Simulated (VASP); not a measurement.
VASP ran on this input.

INCAR:
```
SYSTEM = MoSe2
PREC = Accurate
ENCUT = 520
EDIFF = 1E-6
NELM = 100
ALGO = Normal
LREAL = .FALSE.
LASPH = .TRUE.
ISMEAR = 0
SIGMA = 0.05
METAGGA = R2SCAN
LMIXTAU = .TRUE.
LMAXMIX = 4
LWAVE = .FALSE.
LCHARG = .FALSE.
IBRION = 2
ISIF = 3
NSW = 60
EDIFFG = -0.02
```

POSCAR:
```
MoSe2
1
    1.6607651422    -2.8765300388     0.0000000000
    1.6607651422     2.8765300388    -0.0000000000
    0.0000000000    -0.0000000000    13.6174362250
Mo Se
2 4
Direct
  0.3333330000   0.6666670000   0.2500000000
  0.6666670000   0.3333330000   0.7500000000
  0.3333330000   0.6666670000   0.8715984449
  0.6666670000   0.3333330000   0.3715984449
  0.6666670000   0.3333330000   0.1284015551
  0.3333330000   0.6666670000   0.6284015551
```

### KPOINTS
```
Automatic mesh
0
G
 7 7 2
```

POTCAR, in this order: Mo_sv Se (PBE.64 set). Program: vasp_std.

Q: Translate this r2SCAN calculation to the unnamed code.

A: One equivalent input (not run):
Unnamed-code input:
```yaml
crystal:
  lattice:
    - [1.6607651, -2.8765300, 0.0000000]
    - [1.6607651, 2.8765300, 0.0000000]
    - [0.0000000, 0.0000000, 13.6174362]
  atoms:
    - { symbol: Mo, position: [0.3333330, 0.6666670, 0.2500000] }
    - { symbol: Mo, position: [0.6666670, 0.3333330, 0.7500000] }
    - { symbol: Se, position: [0.3333330, 0.6666670, 0.8715984] }
    - { symbol: Se, position: [0.6666670, 0.3333330, 0.3715984] }
    - { symbol: Se, position: [0.6666670, 0.3333330, 0.1284016] }
    - { symbol: Se, position: [0.3333330, 0.6666670, 0.6284016] }
kpoints:
  mp_grid: { grid: [7, 7, 2] }
hamiltonian:
  xc: r2scan
  pseudopotentials: { kind: paw }
scf:
  occupations: { method: gaussian, width: 0.05 }
  max_iter: 100
relax:
  max_steps: 60
  f_tol: 0.02
  cell: {}
output: { forces: true, stress: true, eigenvalues: true }
```
What does not carry over: each code has its own PAW files, so the cut-off isn't converted (ENCUT is set for VASP's; basis.ecutwfc is left out, and the unnamed code then takes the one that its files recommend); the unnamed code stops its SCF on the density residual and VASP on the energy change (EDIFF).

The compound is MoSe2 in the 2H layered structure. It was relaxed first, which changed the volume by +7 %. The start is the result of an earlier pass.
